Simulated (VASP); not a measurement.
Here is the system:

```
Fe4N
1.0
    3.69096     0.00000     0.00000
    0.00000     3.69096     0.00000
    0.00000     0.00000     3.69096
Fe N
4 1
Cartesian
  0.00000   1.84548   1.84548
  1.84548   0.00000   1.84548
  1.84548   1.84548   0.00000
  0.00000   0.00000   0.00000
  1.84548   1.84548   1.84548
```

Computed with PBEsol GGA, VASP's PBE PAW potentials (set 64) (plane waves; VASP 6.6.1). Settings: 520 eV cut-off, 8×8×8 Γ-centred mesh, first-order Methfessel-Paxton smearing of 0.10 eV, potentials Fe N.

The run has a spin-polarised start.

**Question.** What does the run give for the cell moment, energy per atom (σ→0), band gap (on the k-mesh) with the smallest direct gap where there is one?

**Answer.** 
```yaml
band gap (on the k-mesh): none (metal, semimetal or under 0.01 eV)
cell_moment: 7.32 μB
energy per atom (σ→0): -8.940 eV/atom
```

**Question.** Give the moment on each site (PAW-sphere projection).

**Answer.** 
```tsv
site	moment (μB)
Fe1	1.46
Fe2	1.46
Fe3	1.46
Fe4	2.95
N5	-0.02
```

Total energies compare only between runs with the same potentials, cut-off and functional.

The structure comes from a computed database's Fe4N entry (Pm-3m); how it stands against other phases isn't given here. It was relaxed first. The start is the result of an earlier pass.
